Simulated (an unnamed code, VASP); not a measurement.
# Mo (Mo strained to the junction's net) in two plane-wave programs

Aim: how closely do two programs agree when they are given the same cell, functional and k mesh? The structure shown is the end of the unnamed-code relaxation below.

Method: plane waves, with VASP 6.6.1 beside it; PBE, in the unnamed code.

### Step 1. The structure

The structure is tetragonal, space group I4/mmm (No. 139). The conventional cell has a = 3.184 Å, b = 3.184 Å, c = 3.144 Å, α = 90.00°, β = 90.00°, γ = 90.00°. Nearest to Mo lie 8 Mo at 2.75 Å.

### Step 2. The unnamed code: relaxation, PBE

The unnamed code runs on its default PAW (the set named soft_2) files.

This run makes the geometry at which the two programs are then compared.

input.yaml reads:

```yaml
crystal:
  lattice:
    - [3.184, 0.0, 0.0]
    - [0.0, 3.184, 0.0]
    - [0.0, 0.0, 3.1262]
  atoms:
    - { symbol: Mo, position: [0.0, 0.0, 0.0] }
    - { symbol: Mo, position: [0.5, 0.5, 0.5] }
kpoints:
  mp_grid: { grid: [10, 10, 10] }
scf:
  occupations: { method: fermi_dirac, width: 0.1 }
  max_iter: 150
hamiltonian:
  xc: pbe
relax:
  f_tol: 0.01
  max_steps: 40
  cell: { fix: [a, b, angles] }
```

The run is started by

```sh
> dft run input.yaml --threads 4 --pin off --max-ram 10240MiB --backend cpu --events-out ev --progress --plain --runs-dir out
```

Numbers of over 12 decimals in the logs are rounded to 6 here.

The program printed:

```text
Engine: dft, aarch64-unknown-linux-gnu
Pseudopotentials: kind: paw
Pseudopotential: Mo, paw, valence charge 14, recommended cutoff 420 eV (normal), Mo.paw
Functional definition: PBE
  parameter kappa = 0.804
  parameter beta = 0.066725
  exchange = pbe_x(kappa = kappa, mu = beta*pi^2/3)
  correlation = pbe_c(beta = beta)
Crystal: 2 atoms, lattice volume = 31.693 Å³
Basis set: ecut = 420 eV, 619 PW (Γ), exchange–correlation on 48×48×48 points (8 copies of the dense FFT grid, shifted against one another)
Bands: 18, of which v1, the nominal top of the filled ones, is band 14 counted from 1 (13 counted from 0)
Symmetry: 32 space group operations
Space group: I4/mmm (ITA 139), of the structure as read, at distance tolerance 3.2e-5 Å
k-points: 126 of 1000
Non-local potential: Mo, projectors of the file, l = 0: 3, l = 1: 2, l = 2: 2, l = 3: 1
PAW form: soft (Blöchl's): semilocal exchange-correlation on the pseudo side does not see the compensation charge
PAW one-centre angular grid: Mo, 590 points (default); XC on 64 Gauss nodes
Initial density: superposition of atomic densities (neutral atoms: chi_scale 0, normalization atom), corrected by the library's trained network
Initial wavefunctions: pseudopotential atomic-orbital guess
Functional: x = pbe(κ = 0.804, μ = 0.219515), c = pbe(β = 0.066725)
SCF iter   1: F=—  HF=-9912.060120 eV  |F-HF|=—  |Δ(HF+E_count)|=         —  Δρ=2.39e-3  dr2=8.43e-4  ethr=1.77e-3  ⟨swp⟩=5.1  Hψ=10003  notcnv=0
preconditioner: auto → none  [metal: Δε(μ)=0.032 eV  Ē_g=4.553 eV  σ=0.100 eV  W_gap=0.08  n_scr=6 (ndim 8)  ℏωp=22.8 eV  f_vac=0.000  D(μ)=1.26/eV (n_scr^D=6)  sad-step TF]
SCF iter   2: F=—  HF=-9912.060311 eV  |F-HF|=—  |Δ(HF+E_count)|=   1.91e-4  Δρ=1.45e-3  dr2=3.15e-4  ethr=3.01e-6  ⟨swp⟩=2.1  Hψ=4323  notcnv=0
SCF iter   3: F=—  HF=-9912.060345 eV  |F-HF|=—  |Δ(HF+E_count)|=   3.36e-5  Δρ=3.50e-4  dr2=2.94e-5  ethr=1.13e-6  ⟨swp⟩=1.8  Hψ=3628  notcnv=0
SCF iter   4: F=—  HF=-9912.060335 eV  |F-HF|=—  |Δ(HF+E_count)|=   9.69e-6  Δρ=1.34e-4  dr2=1.99e-6  ethr=1.05e-7  ⟨swp⟩=2.9  Hψ=4102  notcnv=0
SCF iter   5: F=—  HF=-9912.060336 eV  |F-HF|=—  |Δ(HF+E_count)|=   1.01e-6  Δρ=3.60e-5  dr2=2.61e-7  ethr=7.12e-9  ⟨swp⟩=2.0  Hψ=4054  notcnv=0
SCF iter   6: F=-9912.060336 eV  HF=-9912.060336 eV  |F-HF|=2.18e-8  |Δ(HF+E_count)|=   1.01e-7  Δρ=1.21e-5  dr2=2.54e-8  ethr=3.57e-10  ⟨swp⟩=4.0  Hψ=7719  notcnv=0
SCF 1 converged in 6 iterations: F = -9912.060336 eV  dr2 = 2.54e-8
  greatest PAW one-centre occupation: 0.998 electrons in one spin orbital (limit 2), on the Mo atom at site 1 (counted from 0), in its partial waves of l = 0
relax step   1: F+E_penalty+E_count = -9912.06033604 eV  Δ(F+E_penalty+E_count) = +0.000e0 eV  max|allowed force component| = 4.585e-30 eV/Å  Δτ_max = 0.0000 Å  P = -1.032 GPa  Ω = 31.693 Å³  fix = [a, b, alpha, beta, gamma]  reactions: a -2.885, b -2.885 GPa  (6 SCF iters, dr2 threshold 1.00e-7 eV, accepted)
[...]
relax step   2: F+E_penalty+E_count = -9912.05309992 eV  Δ(F+E_penalty+E_count) = +7.236e-3 eV  max|allowed force component| = 1.597e-29 eV/Å  Δτ_max = 0.0000 Å  P = -5.840 GPa  Ω = 32.321 Å³  energy of the carried Pulay correction = -1.797e-4 eV  fix = [a, b, alpha, beta, gamma]  (6 SCF iters, dr2 threshold 2.00e-7 eV, rejected (line search))
[...]
relax step   3: F+E_penalty+E_count = -9912.06179785 eV  Δ(F+E_penalty+E_count) = -1.462e-3 eV  max|allowed force component| = 3.106e-30 eV/Å  Δτ_max = 0.0000 Å  P = -2.562 GPa  Ω = 31.885 Å³  energy of the carried Pulay correction = -5.520e-5 eV  fix = [a, b, alpha, beta, gamma]  reactions: a -3.784, b -3.784 GPa  (6 SCF iters, accepted)
[...]
relax step   4: F+E_penalty+E_count = -9912.06180331 eV  Δ(F+E_penalty+E_count) = -5.465e-6 eV  max|allowed force component| = 1.893e-29 eV/Å  Δτ_max = 0.0000 Å  P = -2.497 GPa  Ω = 31.876 Å³  energy of the carried Pulay correction = -5.281e-5 eV  fix = [a, b, alpha, beta, gamma]  reactions: a -3.745, b -3.745 GPa  (6 SCF iters, dr2 threshold 3.52e-8 eV, accepted)
[...]
relax step   5: F+E_penalty+E_count = -9912.06185487 eV  Δ(F+E_penalty+E_count) = -5.156e-5 eV  max|allowed force component| = 6.587e-29 eV/Å  Δτ_max = 0.0000 Å  P = -2.498 GPa  Ω = 31.876 Å³  fix = [a, b, alpha, beta, gamma]  reactions: a -3.746, b -3.746 GPa  stress off target by 4.27e-4 GPa on what of the cell is left free  SCF on the basis re-selected at this cell (its energy is not comparable with the rows above)  (8 SCF iters)
basis re-selected at this cell: Δ(F+E_penalty+E_count) = -5.156e-5 eV, ΔP = -0.001 GPa vs the last step (what re-selecting the basis moved, of the pressure what is left beyond the Pulay correction that the steps carried, after the strain that the cell walked since its last selection, with what the two solves' SCF thresholds leave and, on support functions, any second-order correction that the steps lacked; it is no m [...]
SCF converged after 8 iterations
Free energy (F): -9912.061855 eV
Harris-Foulkes:  -9912.061855 eV  (|F-HF|=1.82e-12)
Internal energy: -9912.019671 eV  (E = F + TS)
E sigma→0 (E₀):  -9912.040763 eV
Entropy (-TS):   -0.042184 eV (-21.092 meV/atom)
Fermi energy:    20.658623 eV
--- Per-component energies (eV) ---
  E_band       = -122.215886
  E_kinetic    = 880.475112
  E_local      = -1595.839531  (includes V_loc(G=0)·N_el)
  E_nonlocal   = 285.054135
  E_hartree    = 526.648629
  E_xc         = -366.694783
  E_vxc        = -457.634482  (∫ρ·V_xc dr)
  E_paw        = -6402.291177  (= ΣΔE_a)
  E_vpaw       = -287.568464  (= ΣTr[D̂ρ^β])
  E_aug_tail   = 0.000085  (compensation charges beyond the density's cutoff)
  E_ewald      = -3239.372141
  E_smearing   = -0.042184  (= −TS)
  E_closure    = 0.000000  (closes the sum)
  Σ components = -9912.061855   (vs F -9912.061855, Δ=0.00e0)
--- Forces (eV/Å), atoms counted from 1 ---
  atom   1  Mo    -0.00000000    -0.00000000     0.00000000
  atom   2  Mo     0.00000000    -0.00000000     0.00000000
  max |Σ_I F_I| component: 8.28e-29 eV/Å
--- Stress (GPa, compression-positive) ---
       -3.746375      -0.000000       0.000000
       -0.000000      -3.746375       0.000000
        0.000000       0.000000      -0.000427
  P = ⅓ Tr σ = -2.4977 GPa (-24.977 kbar)
--- Band table (eV; the first three rows and the last of 126) ---
  k-point 0: bands = [... 10 lower, 15.3637, 19.2166, 19.3582, 19.3582, 22.1685, 22.3502, 24.4907, 24.4907]
  k-point 1: bands = [... 10 lower, 15.5545, 19.3139, 19.3361, 19.3361, 22.0653, 22.2800, 23.8894, 23.8894]
  k-point 2: bands = [... 10 lower, 16.0677, 19.3050, 19.3050, 19.6022, 21.3067, 22.5955, 22.7284, 22.7284]
  k-point 125: bands = [... 10 lower, 18.0324, 18.0324, 18.1051, 18.1051, 22.9637, 22.9637, 23.0593, 23.0593]
--- Relaxed structure (4 steps of the walk, 3 accepted, 1 SCFs on fresh bases) ---
  F+E_penalty+E_count = -9912.06185487 eV   max|allowed force component| = 6.587e-29 eV/Å   (the final SCF, on the basis selected at the relaxed cell)
  cell:  # Å, volume = 31.8762 Å³
    - [3.184, 0, 0.0]
    - [0, 3.184, 0.0]
    - [0.0, 0.0, 3.144276]
  atoms:
    - { symbol: Mo, position: [0.0, 0.0, 0.0] }
    - { symbol: Mo, position: [0.500000, 0.500000, 0.5] }
```

Elapsed: 5.3 s, on 4 threads of Arm Neoverse V1, shared host; peak memory 0.37 GiB.

In the SCF lines HF is the Harris–Foulkes energy and dr2 the Hartree energy of the density residual, in eV; the loop may stop once dr2 is under the threshold and the program's other checks hold. Hψ counts applications of the Hamiltonian.

### Step 3. VASP: single point, PBE

The same cell, functional, mesh and smearing now go to VASP, with its own data sets.

Lines of VASP's logs that name or quote its potential files are left out.

INCAR reads:

```
SYSTEM = Mo
PREC = Accurate
ENCUT = 500
EDIFF = 1E-06
NELM = 120
ISMEAR = -1
SIGMA = 0.1
LREAL = .FALSE.
ALGO = Normal
GGA = PE
NBANDS = 20
LASPH = .TRUE.
LORBIT = 11
LWAVE = .FALSE.
LCHARG = .FALSE.
ISIF = 2
GGA_COMPAT = .FALSE.
```

POSCAR reads:

```
Mo
1.0
    3.1840000000      0.0000000000      0.0000000000
    0.0000000000      3.1840000000      0.0000000000
    0.0000000000      0.0000000000      3.1442764264
Mo
2
Direct
    0.0000000000      0.0000000000      0.0000000000
    0.5000000000      0.5000000000      0.5000000000
```

KPOINTS reads:

```
Automatic mesh
0
Gamma
10 10 10
0 0 0
```

PAW data sets: Mo_sv (PBE family, release 64).

The run is started by

```sh
> mpirun -np 1 vasp_std
```

The program printed:

```text
[banner, memory and clock lines left out]
running    1 mpi-ranks, on    1 nodes
 distrk:  each k-point on    1 cores,    1 groups
 distr:  one band on    1 cores,    1 groups

 POSCAR found type information on POSCAR Mo
 POSCAR found :  1 types and       2 ions
 LDA part: xc-table for (Slater+PW92), standard interpolation
 POSCAR, INCAR and KPOINTS ok, starting setup
 FFT: planning ... GRIDC
 FFT: planning ... GRID_SOFT
 FFT: planning ... GRID
 WAVECAR not read
 entering main loop
       N       E                     dE             d eps       ncg     rms          rms(c)
DAV:   1     0.263971797076E+03    0.26397E+03   -0.16674E+04  5040   0.142E+03
DAV:   2    -0.172363505174E+02   -0.28121E+03   -0.27373E+03  5652   0.436E+02
DAV:   3    -0.231986376080E+02   -0.59623E+01   -0.58352E+01  5684   0.632E+01
DAV:   4    -0.232369600638E+02   -0.38322E-01   -0.38163E-01  5300   0.491E+00
DAV:   5    -0.232371805369E+02   -0.22047E-03   -0.22047E-03  5392   0.400E-01    0.199E+01
DAV:   6    -0.220509499941E+02    0.11862E+01   -0.23579E+00  5144   0.137E+01    0.520E+00
DAV:   7    -0.218975369517E+02    0.15341E+00   -0.46272E-01  5288   0.551E+00    0.134E+00
DAV:   8    -0.218899819051E+02    0.75550E-02   -0.85257E-03  5172   0.961E-01    0.273E-01
DAV:   9    -0.218900982876E+02   -0.11638E-03   -0.35759E-04  5472   0.195E-01    0.912E-02
DAV:  10    -0.218901187532E+02   -0.20466E-04   -0.25879E-05  5148   0.499E-02    0.137E-02
DAV:  11    -0.218901187661E+02   -0.12874E-07   -0.10779E-06  2752   0.801E-03
   1 F= -.21890119E+02 E0= -.21869008E+02  d E =-.422207E-01
```

OUTCAR, selected parts (step 3):

```text
ion  position               nearest neighbor table
   1  0.000  0.000  0.000-   2 2.75   2 2.75   2 2.75   2 2.75   2 2.75   2 2.75   2 2.75   2 2.75

  LATTYP: Found a simple tetragonal cell.
 ALAT       =     3.1840000000
 C/A-ratio  =     0.9875240033

 Subroutine GETGRP returns: Found 16 space group operations
 (whereof 16 operations were pure point group operations)

The static configuration has the point symmetry D_4h.

 Found    126 irreducible k-points:

   k-points           NKPTS =    126   k-points in BZ     NKDIM =    126   number of bands    NBANDS=     20

   dimension x,y,z NGX =    24 NGY =   24 NGZ =   24
   dimension x,y,z NGXF=    48 NGYF=   48 NGZF=   48

   ENCUT  =  500.0 eV  36.75 Ry    6.06 a.u.   5.81  5.81  5.73*2*pi/ulx,y,z

   NELECT =      28.0000    total number of electrons

 k-points in reciprocal lattice and weights: Automatic mesh
   0.00000000  0.00000000  0.00000000       0.001
   0.10000000  0.00000000  0.00000000       0.004
   0.20000000  0.00000000  0.00000000       0.004
   0.30000000  0.00000000  0.00000000       0.004
   0.40000000  0.00000000  0.00000000       0.004
   0.50000000  0.00000000  0.00000000       0.002
   0.10000000  0.10000000  0.00000000       0.004
   0.20000000  0.10000000  0.00000000       0.008
   0.30000000  0.10000000  0.00000000       0.008
[...]
0.50000000  0.40000000  0.50000000       0.004
   0.50000000  0.50000000  0.50000000       0.001

 average (electrostatic) potential at core
       1 -69.5204       2 -69.5204

 E-fermi :  12.3095

 k-point     1 :       0.0000    0.0000    0.0000
  band No.  band energies     occupation
    ...
     10       6.9788      2.00000
     11       7.0102      2.00000
     12      10.8673      2.00000
     13      11.0092      2.00000
     14      11.0092      2.00000
     15      13.8220      0.00000
     16      14.0037      0.00000
     17      16.1458      0.00000
     18      16.1458      0.00000
     19      16.1886      0.00000
    ...

 k-point     2 :       0.1000    0.0000    0.0000
  band No.  band energies     occupation
    ...
     10       7.1137      2.00000
     11       7.1717      2.00000
     12      10.8590      2.00000
     13      10.9989      2.00000
     14      11.1031      1.99999
     15      13.5738      0.00001
     16      14.0637      0.00000
     17      15.5904      0.00000
     18      15.5949      0.00000
     19      15.9664      0.00000
    ...

 k-point     3 :       0.2000    0.0000    0.0000
  band No.  band energies     occupation
    ...
     10       7.4548      2.00000
     11       7.6616      2.00000
     12      10.8636      2.00000
     13      10.9980      2.00000
     14      11.3814      1.99981
     15      12.8349      0.01040
     16      14.3139      0.00000
     17      14.4433      0.00000
     18      14.4838      0.00000
     19      15.4716      0.00000
    ...

  Total       -0.6431833     -0.6431833      0.1011059      0.0000000      0.0000000     -0.0000000
  in kB      -32.3279760    -32.3279760      5.0818330      0.0000000      0.0000000     -0.0000000
  external PRESSURE =     -19.8580397 kB  Pullay stress =       0.0000000 kB

  energy-cutoff  :      500.00
  volume of cell :       31.88
      direct lattice vectors                 reciprocal lattice vectors
     3.184000000  0.000000000  0.000000000     0.314070352  0.000000000  0.000000000
     0.000000000  3.184000000  0.000000000     0.000000000  0.314070352  0.000000000
     0.000000000  0.000000000  3.144276426     0.000000000  0.000000000  0.318038195

 POSITION                                       TOTAL-FORCE (eV/Angst)
 -----------------------------------------------------------------------------------
      0.00000      0.00000      0.00000         0.000000      0.000000     -0.000000
      1.59200      1.59200      1.57214        -0.000000     -0.000000      0.000000
 -----------------------------------------------------------------------------------
    total drift:                                0.000000      0.000000     -0.000000

  FREE ENERGIE OF THE ION-ELECTRON SYSTEM (eV)
  ---------------------------------------------------
  free  energy   TOTEN  =       -21.8901187661 eV

  energy  without entropy=      -21.8478981063  energy(sigma->0) =      -21.86900844

 total charge
# of ion       s       p       d       tot
------------------------------------------
    1        2.375   6.197   3.887  12.459
    2        2.375   6.197   3.887  12.459
--------------------------------------------------
tot          4.749  12.394   7.774  24.918

[... 3 further parts left out ...]
```

The run ends at a pressure of -1.99 GPa.

### Step 4. Differences

Known differences besides the potentials themselves: the cutoff is 420 eV in the unnamed code and 500 eV in VASP; the unnamed code's pressure holds a Pulay correction, VASP's none. Total energies have different zeros and are not compared.

The two programs side by side:

| quantity | unnamed code | VASP | difference |
| --- | --- | --- | --- |
| pressure (GPa) | -2.50 | -1.99 | -0.51 |

### Step 5. Results

```
difference in pressure (single point, PBE) : -0.51 GPa
```

**Reading.** The difference in pressure is -0.51 GPa (single point, PBE), within the 1 GPa picked in this series as the mark of a large difference. How closely two codes agree says nothing of how well the functional describes the real material.

[Lines on the potential files, build, host, timing and source positions are cut from VASP's logs without a mark.]

[Logs are printed without paths, hosts, clocks, repeated set-up lines and the standing remarks that a program may print on its own settings, such as how far it seeks lower states.]

[Hosts, paths, dates, database ids (printed as entryN), source tags and the programs' standing remarks are cut or masked in the printed files.]

[VASP runs that did not converge can be left out without a line of their own.]
